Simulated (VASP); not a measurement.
**GdSe: single point with r2SCAN+U**

Crystal: GdSe.

```
Gd Se
1.0
     0.00000    2.88550    2.88550
     2.88550    0.00000    2.88550
     2.88550    2.88550    0.00000
Gd Se
1 1
Direct
  0.50000 0.50000 0.50000
  0.00000 0.00000 0.00000
```

The cell comes from a database or a generator and needn't be the stable form of this composition.

```
Program             : VASP 6.6.1
Task                : single point
Functional          : r2SCAN
Potentials or basis : VASP PAW PBE potentials, release 64 (Gd, Se)
Cutoff              : 520 eV
k mesh              : 6 × 6 × 6
Occupations         : gaussian, width 0.05 eV
Spin                : collinear spin, twin_end start
Starting moments    : [7.99, -0.01] μB
Fixed moment        : 7.7 μB
Hubbard terms       : Gd f U = 4.0 eV, J = 0.7 eV
```

```json
{
 "Pressure": "4.0 GPa",
 "Net moment": "7.70 μB per cell",
 "Site moments": "Gd +7.03; Se -0.03 μB",
 "Valence electrons inside the program's atomic spheres": "Gd 15.23; Se 4.03"
}
```

Eigenvalues of the final occupation matrices:
```
    site  spin  trace                         eigenvalues
site 1 f     1   6.94  0.99 0.99 0.99 0.99 0.99 0.99 0.99
site 1 f     2   0.03  0.00 0.00 0.00 0.00 0.01 0.01 0.01
```

It took 2 min on 1 thread of Intel(R) Xeon(R) Platinum 8488C (Sapphire Rapids) (shared host), peak memory 0.21 GiB.

Caveat: the PAW data sets were made with another functional, which shifts forces and pressure a little; spin-orbit coupling is left out, which moves the levels of the heavy elements; the total moment is fixed, so each spin has its own Fermi level; a cell with one magnetic atom can't hold antiferromagnetic order, which such compounds often take. The state reached can hang on the start; a lower one may exist.
